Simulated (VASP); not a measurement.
A run of VASP 6.6.1 is set up as follows.

The input INCAR:

```
SYSTEM = CsIrF6
ALGO = Fast
EDIFF = 1E-6
ENCUT = 520
GGA = PE
ISIF = 2
ISMEAR = 1
LASPH = .True.
LCHARG = .False.
LREAL = .False.
LWAVE = .False.
NBANDS = 40
NELM = 100
PREC = Accurate
SIGMA = 0.0656
```

File KPOINTS:

```
k-points
0
Gamma
  4 4 4
  0 0 0
```

File POSCAR:

```
CsIrF6
1.0
    3.9934190000      2.3056060000      2.7595730000
   -3.9934190000      2.3056060000      2.7595730000
    0.0000000000     -4.6112010000      2.7595730000
F Ir Cs
6 1 1
Direct
    0.1926000000      0.9201000000      0.2905000000
    0.2905000000      0.1926000000      0.9201000000
    0.9201000000      0.2905000000      0.1926000000
    0.8074000000      0.0799000000      0.7095000000
    0.7095000000      0.8074000000      0.0799000000
    0.0799000000      0.7095000000      0.8074000000
    0.0000000000      0.0000000000      0.0000000000
    0.5000000000      0.5000000000      0.5000000000
```

Potentials or basis: VASP PAW PBE potentials, release 64 (F, Ir, Cs_sv).

Run with:

```console
$ cat potpaw_PBE.64/F/POTCAR potpaw_PBE.64/Ir/POTCAR potpaw_PBE.64/Cs_sv/POTCAR > POTCAR
$ mpirun -np 1 vasp_std > vasp.out
```

Task: Predict the band gap on the k mesh.

Result: None (metal or under the smearing width).

Task: Estimate the pressure.

Result: 2.7 GPa.

Task: Estimate the largest force.

Result: 0.705 eV/Å.

Stress tensor (GPa, compression positive):
```
2.93 0.00 0.00
0.00 2.93 0.00
0.00 0.00 2.34
```

Spin-orbit coupling is left out, which matters for the levels of Cs, Ir.

Time and hardware: the PBE single point behind this (8 atoms in its input) took 3.3 min on one MPI rank of Intel Xeon Platinum 8375C (Ice Lake). The host was shared with other jobs, which can slow a run.
